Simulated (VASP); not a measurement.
Consider the following.

```
SnO
1.0
    3.79200     0.00000     0.00000
    0.00000     3.79200     0.00000
    0.00000     0.00000    16.22535
Sn O
2 2
Direct
  0.50000   0.00000   0.56858
  0.00000   0.50000   0.43142
  0.00000   0.00000   0.50000
  0.50000   0.50000   0.50000
```

Level of theory: PBE GGA, VASP's PBE PAW potentials (set 64) (plane waves; VASP). Numerical set-up: 200 eV cut-off, 4×4×1 Γ-centred mesh, Gaussian smearing of 0.27 eV, potentials Sn_d O.

The cell holds a wide vacuum, so values per volume refer to the whole cell.

Q: The ions are relaxed. What does this cell relax into?

A: 
```
SnO
1.0
    3.79200     0.00000     0.00000
    0.00000     3.79200     0.00000
    0.00000     0.00000    16.22535
Sn O
2 2
Cartesian
  1.89600   0.00000   9.28871
  0.00000   1.89600   6.93664
  0.00000   0.00000   8.11268
  1.89600   1.89600   8.11268
```

Q: How much energy does the relaxation gain?

A: The energy (σ→0) changes by -21.0 meV/atom, in 3 ionic steps with the cell held fixed. A cut-off of 200 eV is too low for oxygen's PAW potential, so this gain and the relaxed Sn heights are those of an unconverged basis and only rough.

The cell is a sheet with vacuum, built from a generated structure.
